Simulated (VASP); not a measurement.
These are RPBE GGA, VASP's PBE PAW potentials (set 64) (plane waves; VASP) values and carry that method's errors.

Input for VASP

### POSCAR
```
PtTe2
1
    2.0471714096    -3.5458044984     0.0000000000
    2.0471714096     3.5458044984     0.0000000000
    0.0000000000     0.0000000000     5.6853266419
Te Pt
2 1
Direct
  0.3333330000   0.6666670000   0.2420138942
  0.6666670000   0.3333330000   0.7579861058
  1.0000000000   0.0000000000   0.0000000000
```

### KPOINTS
```
Automatic mesh
0
Gamma
8 8 5
0 0 0
```

**INCAR**
```
ALGO  =  Normal
EDIFF  =  1E-6
EDIFFG  =  -0.02
ENCUT  =  520
GGA  =  RP
IBRION  =  2
ISIF  =  3
ISMEAR  =  1
LASPH  =  .TRUE.
LCHARG  =  .FALSE.
LMAXMIX  =  6
LREAL  =  .FALSE.
LWAVE  =  .FALSE.
NELM  =  100
NSW  =  60
PREC  =  Accurate
SIGMA  =  0.1
SYSTEM  =  PtTe2
```

POTCAR, in this order: Te Pt (PBE.64 set). Program: vasp_std.

Output

File OUTCAR:
```
 ion  position               nearest neighbor table
   1  0.333  0.667  0.242-   3 2.74   3 2.74   3 2.74   2 3.63   2 3.63   2 3.63
   2  0.667  0.333  0.758-   3 2.74   3 2.74   3 2.74   1 3.63   1 3.63   1 3.63
   3  0.000  0.000  0.000-   1 2.74   2 2.74   2 2.74   1 2.74   2 2.74   1 2.74
  LATTYP: Found a hexagonal cell.
 ALAT       =     4.0943424773
 C/A-ratio  =     1.3885811149
 Subroutine PRICEL returns:
 Original cell was already a primitive cell.
 Subroutine GETGRP returns: Found 12 space group operations
The static configuration has the point symmetry D_3d.
The dynamic configuration has the point symmetry D_3d.
 Subroutine INISYM returns: Found 12 space group operations
 Subroutine IBZKPT returns following result:
 Found     40 irreducible k-points:

 Following reciprocal coordinates:
            Coordinates               Weight
  0.000000  0.000000  0.000000      1.000000
  0.125000  0.000000  0.000000      6.000000
  0.250000  0.000000  0.000000      6.000000
  0.375000  0.000000  0.000000      6.000000
  0.500000  0.000000  0.000000      3.000000
  0.125000  0.125000  0.000000      6.000000
  0.250000  0.125000  0.000000     12.000000
  0.375000  0.125000  0.000000     12.000000
  0.250000  0.250000  0.000000      6.000000
  0.375000  0.250000  0.000000      6.000000
  0.000000  0.000000  0.200000      2.000000
  0.125000  0.000000  0.200000      6.000000
  0.000000  0.125000  0.200000      6.000000
  0.250000  0.000000  0.200000      6.000000
  0.000000  0.250000  0.200000      6.000000
  0.375000  0.000000  0.200000      6.000000
  0.000000  0.375000  0.200000      6.000000
  0.500000  0.000000  0.200000      6.000000
  0.125000  0.125000  0.200000     12.000000
  0.250000  0.125000  0.200000     12.000000
 -0.125000  0.375000  0.200000     12.000000
  0.375000  0.125000  0.200000     12.000000
...
```

OSZICAR:
```
       N       E                     dE             d eps       ncg     rms          rms(c)
DAV:   1     0.110048556454E+03    0.11005E+03   -0.92428E+03  1200   0.123E+03
DAV:   2    -0.775962890313E+01   -0.11781E+03   -0.11498E+03  1529   0.209E+02
DAV:   3    -0.124779625170E+02   -0.47183E+01   -0.46636E+01  1487   0.455E+01
DAV:   4    -0.125474982105E+02   -0.69536E-01   -0.69529E-01  1701   0.582E+00
DAV:   5    -0.125480290653E+02   -0.53085E-03   -0.53085E-03  1529   0.422E-01    0.115E+01
DAV:   6    -0.123303862649E+02    0.21764E+00   -0.23573E+00  1242   0.143E+01    0.779E+00
DAV:   7    -0.122219313404E+02    0.10845E+00   -0.58043E-01  1263   0.776E+00    0.352E+00
DAV:   8    -0.122025578064E+02    0.19374E-01   -0.68214E-02  1284   0.226E+00    0.809E-01
DAV:   9    -0.122011567469E+02    0.14011E-02   -0.10914E-02  1452   0.994E-01    0.350E-01
DAV:  10    -0.122016015561E+02   -0.44481E-03   -0.17981E-03  1333   0.331E-01    0.105E-01
DAV:  11    -0.122015757724E+02    0.25784E-04   -0.19144E-04  1564   0.134E-01    0.495E-02
DAV:  12    -0.122015896024E+02   -0.13830E-04   -0.33191E-05  1291   0.382E-02    0.358E-02
DAV:  13    -0.122015975223E+02   -0.79199E-05   -0.15555E-05  1424   0.248E-02    0.717E-03
DAV:  14    -0.122015974817E+02    0.40589E-07   -0.21425E-06  1116   0.135E-02
   1 F= -.12201597E+02 E0= -.12201618E+02  d E =-.122016E+02
       N       E                     dE             d eps       ncg     rms          rms(c)
DAV:   1    -0.122021850316E+02   -0.58751E-03   -0.15097E-02  1235   0.943E-01    0.114E-01
DAV:   2    -0.122019208895E+02    0.26414E-03   -0.97341E-04  1340   0.295E-01    0.512E-02
DAV:   3    -0.122018575167E+02    0.63373E-04   -0.17804E-04  1361   0.121E-01    0.411E-02
DAV:   4    -0.122018397675E+02    0.17749E-04   -0.50243E-05  1382   0.520E-02    0.154E-02
DAV:   5    -0.122018381731E+02    0.15944E-05   -0.64712E-06  1312   0.198E-02    0.105E-02
DAV:   6    -0.122018383364E+02   -0.16333E-06   -0.13888E-06   684   0.984E-03
   2 F= -.12201838E+02 E0= -.12201865E+02  d E =-.240855E-03
       N       E                     dE             d eps       ncg     rms          rms(c)
DAV:   1    -0.122025233671E+02   -0.68519E-03   -0.28359E-02  1235   0.129E+00    0.157E-01
DAV:   2    -0.122020277970E+02    0.49557E-03   -0.18391E-03  1333   0.406E-01    0.710E-02
DAV:   3    -0.122019087410E+02    0.11906E-03   -0.33752E-04  1326   0.166E-01    0.549E-02
DAV:   4    -0.122018759558E+02    0.32785E-04   -0.94484E-05  1403   0.714E-02    0.213E-02
DAV:   5    -0.122018731237E+02    0.28321E-05   -0.12439E-05  1412   0.274E-02    0.147E-02
DAV:   6    -0.122018734807E+02   -0.35702E-06   -0.27619E-06  1018   0.136E-02
   3 F= -.12201873E+02 E0= -.12201911E+02  d E =-.275999E-03
       N       E                     dE             d eps       ncg     rms          rms(c)
DAV:   1    -0.122019917856E+02   -0.11866E-03   -0.40283E-03  1235   0.487E-01    0.587E-02
DAV:   2    -0.122019217371E+02    0.70048E-04   -0.25904E-04  1333   0.152E-01    0.264E-02
DAV:   3    -0.122019052104E+02    0.16527E-04   -0.47309E-05  1326   0.620E-02    0.220E-02
DAV:   4    -0.122019011906E+02    0.40198E-05   -0.13497E-05  1389   0.270E-02    0.808E-03
DAV:   5    -0.122019009476E+02    0.24301E-06   -0.15531E-06   615   0.103E-02
   4 F= -.12201901E+02 E0= -.12201934E+02  d E =-.303466E-03
       N       E                     dE             d eps       ncg     rms          rms(c)
DAV:   1    -0.122022276036E+02   -0.32641E-03   -0.89696E-03  1221   0.764E-01    0.127E-01
DAV:   2    -0.122020161168E+02    0.21149E-03   -0.23883E-03  1270   0.479E-01    0.943E-02
DAV:   3    -0.122019171322E+02    0.98985E-04   -0.31347E-04  1263   0.184E-01    0.363E-02
DAV:   4    -0.122019092885E+02    0.78437E-05   -0.44224E-05  1347   0.378E-02    0.171E-02
DAV:   5    -0.122019079121E+02    0.13764E-05   -0.11838E-05  1368   0.267E-02    0.176E-02
DAV:   6    -0.122019082200E+02   -0.30791E-06   -0.85952E-07   691   0.947E-03
   5 F= -.12201908E+02 E0= -.12201932E+02  d E =-.727240E-05
       N       E                     dE             d eps       ncg     rms          rms(c)
DAV:   1    -0.122020086210E+02   -0.10071E-03   -0.18902E-03  1228   0.351E-01    0.577E-02
DAV:   2    -0.122019628079E+02    0.45813E-04   -0.48001E-04  1270   0.215E-01    0.406E-02
DAV:   3    -0.122019420277E+02    0.20780E-04   -0.62794E-05  1263   0.821E-02    0.179E-02
DAV:   4    -0.122019387713E+02    0.32565E-05   -0.89168E-06  1326   0.168E-02    0.756E-03
DAV:   5    -0.122019370548E+02    0.17165E-05   -0.23652E-06   650   0.124E-02    0.685E-03
DAV:   6    -0.122019369116E+02    0.14312E-06   -0.27615E-07   607   0.460E-03
   6 F= -.12201937E+02 E0= -.12201966E+02  d E =-.359640E-04
```

### OUTCAR
```
------------------------ aborting loop because EDIFF is reached ----------------------------------------
  FORCE on cell =-STRESS in cart. coord.  units (eV):
  Direction    XX          YY          ZZ          XY          YZ          ZX
  --------------------------------------------------------------------------------------
  Total        0.0084420      0.0084420      0.0400422      0.0000000     -0.0000000     -0.0000000
  in kB        0.1636084      0.1636084      0.7760322      0.0000000     -0.0000000     -0.0000000
  external PRESSURE =       0.3677497 kB  Pullay stress =       0.0000000 kB
  volume of cell :       82.67
      direct lattice vectors                 reciprocal lattice vectors
     2.050650654 -3.551830725  0.000000000     0.243825051 -0.140772474 -0.000000000
     2.050650654  3.551830725  0.000000000     0.243825051  0.140772474  0.000000000
    -0.000000000 -0.000000000  5.675123168     0.000000000  0.000000000  0.176207629
  FREE ENERGIE OF THE ION-ELECTRON SYSTEM (eV)
  ---------------------------------------------------
  free  energy   TOTEN  =       -12.2019369116 eV

  energy  without entropy=      -12.2020242551  energy(sigma->0) =      -12.20196603

 reached required accuracy - stopping structural energy minimisation
```
(Selected blocks of OUTCAR.)

CONTCAR:
```
PtTe2
   1.00000000000000
     2.0506506542346332   -3.5518307248678442    0.0000000000000000
     2.0506506542346332    3.5518307248678442    0.0000000000000000
    -0.0000000000000000   -0.0000000000000000    5.6751231680277101
  Te              Pt
     2     1
Direct
     0.3333330000000032    0.6666669999999968    0.2411895578687608
     0.6666669999999968    0.3333330000000032    0.7588104421312390
     0.0000000000000000    0.0000000000000000    0.0000000000000000
```

OUTCAR:
```
 val. band max:        7.2231600895   @ k =  -0.1250   0.3750   0.2000

 cond. band min:       7.2789241155   @ k =   0.2500   0.2500   0.0000


 Fermi energy:         7.2726753186

 k-point     1 :       0.0000    0.0000    0.0000
  band No.  band energies     occupation
      1      -6.1121      2.00000
      2      -3.5312      2.00000
      3       1.1564      2.00000
      4       1.8617      2.00000
      5       1.8617      2.00000
      6       3.6757      2.00000
      7       3.6757      2.00000
      8       4.7022      2.00000
      9       6.7268      2.00000
     10       6.7268      2.00000
     11       8.0936     -0.00000
     12       8.5221     -0.00000
     13       8.5222     -0.00000
     14      10.5029      0.00000
     15      11.0757      0.00000

 k-point     2 :       0.1250    0.0000    0.0000
  band No.  band energies     occupation
      1      -5.9579      2.00000
      2      -3.5781      2.00000
      3       1.3252      2.00000
      4       1.9356      2.00000
      5       1.9450      2.00000
      6       3.5291      2.00000
      7       3.6037      2.00000
      8       4.5135      2.00000
      9       5.9479      2.00000
     10       6.4267      2.00000
     11       7.5191     -0.00272
     12       8.4378     -0.00000
     13       8.6373     -0.00000
     14      11.3164      0.00000
     15      11.7121      0.00000

 k-point     3 :       0.2500    0.0000    0.0000
  band No.  band energies     occupation
      1      -5.5256      2.00000
      2      -3.7127      2.00000
      3       1.7270      2.00000
      4       2.1516      2.00000
      5       2.1841      2.00000
      6       2.8586      2.00000
      7       3.4988      2.00000
      8       4.1062      2.00000
      9       5.1707      2.00000
     10       5.7145      2.00000
     11       6.3359      2.00000
     12       8.3694     -0.00000
     13       8.9189     -0.00000
     14      10.8423      0.00000
     15      12.8143      0.00000
...
```

Unless said otherwise, spin-orbit coupling is left out, though it shifts the bands of the heavy elements here.

The compound is PtTe2 in the 1T layered structure. This run relaxes it. Symmetry was kept, so distortions that lower it aren't found. The start is the result of an earlier pass.
